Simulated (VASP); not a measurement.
# AgAu11 (Au(111)-(r3xr3)R30-Ag surface alloy) in VASP: single point with PBEsol

Aim: the single point of AgAu11 (Au(111)-(r3xr3)R30-Ag surface alloy) with PBEsol.

Everything below comes from runs of VASP 6.6.1. Logs are shortened: lines on timing, memory, paths and dates and some standing lists are left out, and cuts for length are marked.

## (1) The cell of the first run

The cell holds a slab with vacuum, 12 atoms: a = 4.997 Å, b = 4.997 Å, c = 24.511 Å, α = 90.00°, β = 90.00°, γ = 60.00°.

## (2) Single point, PBEsol

INCAR

```
ALGO = Normal ; DIPOL = 0.5 0.5 0.491
EDIFF = 1E-6 ; ENCUT = 520
GGA = PS ; IDIPOL = 3
ISIF = 2 ; ISMEAR = -1
LASPH = True ; LCHARG = False
LDIPOL = True ; LREAL = False
LWAVE = False ; NBANDS = 78
NELM = 60 ; PREC = Accurate
SIGMA = 0.1
```

KPOINTS

```
k-points
0
Gamma
  7 7 1
```

POSCAR

```
AgAu11
1.0
    4.9969590753      0.0000000000      0.0000000000
    2.4984795376      4.3274935009      0.0000000000
    0.0000000000      0.0000000000     24.5107672949
Au Ag
11 1
Direct
    0.0000000000      0.0000000000      0.3467863693
    0.3333333333      0.3333333333      0.3467863693
    0.6666666667      0.6666666667      0.3467863693
    0.0000000017      0.6666666667      0.4428906271
    0.3333333317      0.0000000017      0.4428906271
    0.6666666667      0.3333333317      0.4428906271
   -0.0023240665      0.3356573999      0.5387709880
    0.3356573999      0.6666666667      0.5387709880
    0.6666666667     -0.0023240665      0.5387709880
    0.0000000000      0.0000000000      0.6345184748
    0.3333333333      0.3333333333      0.6345184748
    0.6666666667      0.6666666667      0.6368787487
```

Potentials or basis: VASP PAW PBE potentials, release 64 (Au, Ag).

Command:

```console
$ cat potpaw_PBE.64/Au/POTCAR potpaw_PBE.64/Ag/POTCAR > POTCAR
$ mpirun -np 1 vasp_std > vasp.out
```

OUTCAR:

```text
EDIFF = 1E-6
   ENCUT = 520
   GGA = PS
   ISIF = 2
   ISMEAR = -1
   LASPH = True
   LREAL = False
   NELM = 60
   PREC = Accurate

 ion  position               nearest neighbor table
   1  0.000  0.000  0.347-   4 2.88   6 2.88   5 2.88   3 2.88   2 2.88   3 2.88   2 2.88   3 2.88
                             2 2.88
   2  0.333  0.333  0.347-   5 2.88   4 2.88   6 2.88   1 2.88   3 2.88   3 2.88   1 2.88   1 2.88
                             3 2.88
   3  0.667  0.667  0.347-   1 2.88   2 2.88   2 2.88   1 2.88   1 2.88   2 2.88   6 2.88   4 2.88
                             5 2.88
   4  0.000  0.667  0.443-   7 2.88   9 2.88   5 2.88   6 2.88   5 2.88   6 2.88   1 2.88   2 2.88
                             3 2.88   6 2.88   5 2.88   8 2.89
   5  0.333  0.000  0.443-   8 2.88   9 2.88   4 2.88   6 2.88   4 2.88   6 2.88   2 2.88   1 2.88
                             3 2.88   6 2.88   4 2.88   7 2.89
   6  0.667  0.333  0.443-   7 2.88   8 2.88   5 2.88   4 2.88   5 2.88   4 2.88   1 2.88   2 2.88
                             3 2.88   4 2.88   5 2.88   9 2.89
   7  0.998  0.336  0.539-   9 2.86   8 2.86   4 2.88   6 2.88  11 2.88  10 2.88   5 2.89   9 2.90
                             8 2.90   8 2.90   9 2.90  12 2.92
   8  0.336  0.667  0.539-   9 2.86   7 2.86   5 2.88   6 2.88  10 2.88  11 2.88   4 2.89   7 2.90
                             9 2.90   7 2.90   9 2.90  12 2.92
   9  0.667  0.998  0.539-   8 2.86   7 2.86   5 2.88   4 2.88  10 2.88  11 2.88   6 2.89   7 2.90
                             8 2.90   8 2.90   7 2.90  12 2.92
  10  0.000  0.000  0.635-   9 2.88   8 2.88   7 2.88  11 2.88  11 2.88  11 2.88  12 2.89  12 2.89
                            12 2.89
  11  0.333  0.333  0.635-   7 2.88   9 2.88   8 2.88  10 2.88  10 2.88  10 2.88  12 2.89  12 2.89
                            12 2.89
  12  0.667  0.667  0.637-  10 2.89  11 2.89  11 2.89  10 2.89  10 2.89  11 2.89   9 2.92   8 2.92
                             7 2.92

  LATTYP: Found a hexagonal cell.
 ALAT       =     4.9969590753
 C/A-ratio  =     4.9051366893

  Lattice vectors:

 A1 = (  -2.4984795376,  -4.3274935009,   0.0000000000)
 A2 = (   4.9969590753,   0.0000000000,   0.0000000000)
 A3 = (   0.0000000000,   0.0000000000,  24.5107672949)

Analysis of symmetry for initial positions (statically):
=====================================================================
 Subroutine PRICEL returns:
 Original cell was already a primitive cell.

 Routine SETGRP: Setting up the symmetry group for a
 hexagonal supercell.

 Subroutine GETGRP returns: Found  6 space group operations
 (whereof  3 operations were pure point group operations)
 out of a pool of 24 trial point group operations.

The static configuration has the point symmetry C_3 .
 The point group associated with its full space group is C_3v.

Analysis of symmetry for dynamics (positions and initial velocities):
=====================================================================
 Subroutine PRICEL returns:
 Original cell was already a primitive cell.

 Routine SETGRP: Setting up the symmetry group for a
 hexagonal supercell.

 Subroutine GETGRP returns: Found  6 space group operations
 (whereof  3 operations were pure point group operations)
 out of a pool of 24 trial point group operations.

The dynamic configuration has the point symmetry C_3 .
 The point group associated with its full space group is C_3v.

 Subroutine INISYM returns: Found  6 space group operations
 (whereof  3 operations are pure point group operations),
 and found     1 'primitive' translations

----------------------------------------------------------------------------------------

                                     Primitive cell

  volume of cell :     530.0284

  direct lattice vectors                    reciprocal lattice vectors
     4.996959075  0.000000000  0.000000000     0.200121711 -0.115540324  0.000000000
     2.498479538  4.327493501  0.000000000     0.000000000  0.231080647  0.000000000
     0.000000000  0.000000000 24.510767295     0.000000000  0.000000000  0.040798396

  length of vectors
     4.996959075  4.996959075 24.510767295     0.231080647  0.231080647  0.040798396

  position of ions in fractional coordinates (direct lattice)
     0.000000000  0.000000000  0.346786369
     0.333333333  0.333333333  0.346786369
     0.666666667  0.666666667  0.346786369
     0.000000002  0.666666667  0.442890627
     0.333333332  0.000000002  0.442890627
     0.666666667  0.333333332  0.442890627
     0.997675933  0.335657400  0.538770988
     0.335657400  0.666666667  0.538770988
     0.666666667  0.997675933  0.538770988
     0.000000000  0.000000000  0.634518475
[... 44 lines left out ...]
 Following reciprocal coordinates:
            Coordinates               Weight
  0.000000  0.000000  0.000000      1.000000
  0.142857  0.000000  0.000000      6.000000
  0.285714  0.000000  0.000000      6.000000
  0.428571  0.000000  0.000000      6.000000
  0.285714  0.142857  0.000000      6.000000
  0.428571  0.142857  0.000000     12.000000
 -0.428571  0.142857  0.000000      6.000000
 -0.428571  0.285714  0.000000      6.000000
   k-points           NKPTS =      8   k-points in BZ     NKDIM =      8   number of bands    NBANDS=     78
   number of dos      NEDOS =    301   number of ions     NIONS =     12
   total plane-waves  NPLWV = 307200
   dimension x,y,z NGX =    40 NGY =   40 NGZ =  192
   dimension x,y,z NGXF=    80 NGYF=   80 NGZF=  384
   ions per type =              11   1
   NGX,Y,Z   is equivalent  to a cutoff of  13.31, 13.31, 13.02 a.u.
   NGXF,Y,Z  is equivalent  to a cutoff of  26.62, 26.62, 26.05 a.u.
 SYSTEM =  unknown system
   PREC   = accura    normal or accurate (medium, high low for compatibility)
   ISTART =      0    job   : 0-new  1-cont  2-samecut
   ICHARG =      2    charge: 1-file 2-atom 10-const
   ISPIN  =      1    spin polarized calculation?
   LNONCOLLINEAR =      F non collinear calculations
   LSORBIT =      F    spin-orbit coupling
   LASPH  =      T    aspherical Exc in radial PAW
   ENCUT  =  520.0 eV  38.22 Ry    6.18 a.u.   9.29  9.29 45.57*2*pi/ulx,y,z
   NELM   =     60;   NELMIN=  2; NELMDL= -5     # of ELM steps
   EDIFF  = 0.1E-05   stopping-criterion for ELM
   LREAL  =      F    real-space projection
   EDIFFG = 0.1E-04   stopping-criterion for IOM
   NSW    =      0    number of steps for IOM
   IBRION =     -1    ionic relax: 0-MD 1-quasi-New 2-CG
   NFREE  =      0    steps in history (QN), initial steepest desc. (CG)
   ISIF   =      2    stress and relaxation
   ISYM   =      2    0-nonsym 1-usesym 2-fastsym
   POTIM  = 0.5000    time-step for ionic-motion
   TEBEG  =    0.0;   TEEND  =   0.0 temperature during run
   PSTRESS=    0.0 pullay stress
   NELECT =     132.0000    total number of electrons
   NUPDOWN=      -1.0000    fix difference up-down
   EMIN   =  10.00;   EMAX   =-10.00  energy-range for DOS
   EFERMI =   0.00;   METHOD = LEGACY
   ISMEAR =    -1;   SIGMA  =   0.10  broadening in eV -4-tet -1-fermi 0-gaus
   EFERMI_NEDOS =   21; number of points for ismear=-14 and -15
   IALGO  =     38    algorithm
   IMIX   =      4    mixing-type and parameters
     AMIX     =   0.40;   BMIX     =  1.00
     AMIX_MAG =   1.60;   BMIX_MAG =  1.00
  volume/ion in A,a.u.               =      44.17       298.07
  Fermi-wavevector in a.u.,A,eV,Ry     =   1.029990  1.946399 14.434147  1.060880
  Thomas-Fermi vector in A             =   2.164066
   LORBIT       =      0    0 simple, 1 ext, 2 COOP (PROOUT), +10 PAW based schemes
   GGA     = PS    functional components
   LHFCALC =     F    Hartree Fock is set to
   AEXX    =    0.0000 exact exchange contribution
   IVDW    =     0    specifies the selected vdW correction
   LEPSILON=     F    determine dielectric tensor
   LRPA    =     F    only Hartree local field effects (RPA)
 non-spin polarized calculation
  energy-cutoff  :      520.00
  volume of cell :      530.03
 maximum number of plane-waves:     14311
 NGX is ok and might be reduce to    40
   NGX = 19   NGY = 19   NGZ = 91

 dipolmoment           0.000000      0.000000      0.559681 electrons x Angstroem

 number of electron     132.0000005 magnetization

 dipolmoment           0.000000      0.000000     -0.022637 electrons x Angstroem

 Free energy of the ion-electron system (eV)
  ---------------------------------------------------
  ext. energy  EPLUGINS =         0.00000000
  ---------------------------------------------------
  free energy    TOTEN  =       -43.95550465 eV

  energy without entropy =      -43.82724318  energy(sigma->0) =      -43.89137392

 E-fermi :   0.2853     XC(G=0):  -5.6265

 val. band max:        0.2277133319   @ k =  -0.4286   0.2857   0.0000
 cond. band min:       0.3280682573   @ k =   0.4286   0.1429   0.0000
 fundamental gap:      0.1003549255
 Fermi energy:         0.2853319390

 k-point     1 :       0.0000    0.0000    0.0000
  band No.  band energies     occupation
      1      -9.0963      2.00000
      2      -7.8252      2.00000
      3      -6.8768      2.00000
      4      -6.5912      2.00000
      5      -5.5561      2.00000
      6      -5.5561      2.00000
[... 637 lines left out ...]
     77       6.3096      0.00000
     78       6.4409      0.00000

------------------------ aborting loop because EDIFF is reached ----------------------------------------

 vacuum level on the upper side and lower side of the slab       (xc-potential included)        -0.264        -0.063

  FORCE on cell =-STRESS in cart. coord.  units (eV):
  Direction    XX          YY          ZZ          XY          YZ          ZX
  --------------------------------------------------------------------------------------
  -------------------------------------------------------------------------------------
  Total       -8.4059740     -8.4059740      0.3513147      0.0000000      0.0000000      0.0000000
  in kB      -25.4096980    -25.4096980      1.0619589      0.0000000      0.0000000      0.0000000
  external PRESSURE =     -16.5858123 kB  Pullay stress =       0.0000000 kB

 VOLUME and BASIS-vectors are now :
 -----------------------------------------------------------------------------
  energy-cutoff  :      520.00
  volume of cell :      530.03
      direct lattice vectors                 reciprocal lattice vectors
     4.996959075  0.000000000  0.000000000     0.200121711 -0.115540324  0.000000000
     2.498479538  4.327493501  0.000000000     0.000000000  0.231080647  0.000000000
     0.000000000  0.000000000 24.510767295     0.000000000  0.000000000  0.040798396

 POSITION                                       TOTAL-FORCE (eV/Angst)
 -----------------------------------------------------------------------------------
      0.00000      0.00000      8.50000        -0.000000      0.000000     -0.090707
      2.49848      1.44250      8.50000        -0.000000      0.000000     -0.090707
      4.99696      2.88500      8.50000        -0.000000      0.000000     -0.096810
      1.66565      2.88500     10.85559         0.006876      0.000000      0.102710
      1.66565      0.00000     10.85559        -0.003438      0.005955      0.102710
      4.16413      1.44250     10.85559        -0.003438     -0.005955      0.102710
      5.82398      1.45256     13.20569        -0.001620      0.002806      0.000843
      3.34292      2.88500     13.20569         0.003240      0.000000      0.000843
      5.82398      4.31744     13.20569        -0.001620     -0.002806      0.000843
      0.00000      0.00000     15.55253        -0.000000      0.000000     -0.010401
      2.49848      1.44250     15.55253        -0.000000      0.000000     -0.010401
      4.99696      2.88500     15.61039        -0.000000      0.000000     -0.011633
 -----------------------------------------------------------------------------------
    total drift:                                0.000000     -0.000000     -0.000358

  FREE ENERGIE OF THE ION-ELECTRON SYSTEM (eV)
  ---------------------------------------------------
  free  energy   TOTEN  =       -43.9555046511 eV

  energy  without entropy=      -43.8272431825  energy(sigma->0) =      -43.89137392

 vacuum level on the upper side and lower side of the slab         5.272         5.471
```

It took 9.2 min on 1 thread of Intel Xeon 6975P-C (Granite Rapids), shared host; peak memory 0.74 GiB.

Results:

```yaml
Free_energy: -43.9555 eV
Largest_force: 0.103 eV/Å
Band_gap_on_the_k_mesh: zero (band 66 reaches 3.14 eV, above the bottom of band 67 at -0.70 eV)
```

Forces in eV/Å, atoms in the order of the input:
```
Au   0.000  0.000 -0.091
Au   0.000  0.000 -0.091
Au   0.000  0.000 -0.097
Au   0.007  0.000  0.103
Au  -0.003  0.006  0.103
Au  -0.003 -0.006  0.103
Au  -0.002  0.003  0.001
Au   0.003  0.000  0.001
Au  -0.002 -0.003  0.001
Au   0.000  0.000 -0.010
Au   0.000  0.000 -0.010
Ag   0.000  0.000 -0.012
```

Levels at points of the mesh, in eV from the Fermi level:
```
           k point  band 62  band 63  band 64  band 65  band 66  band 67  band 68  band 69
(0.00, 0.00, 0.00)    -1.95    -1.95    -1.17     0.16     2.85     2.85     2.92     2.92
```

Caveat: the PAW data sets were made with another functional, which shifts forces and pressure a little; spin-orbit coupling is left out, which moves the levels of the heavy elements.
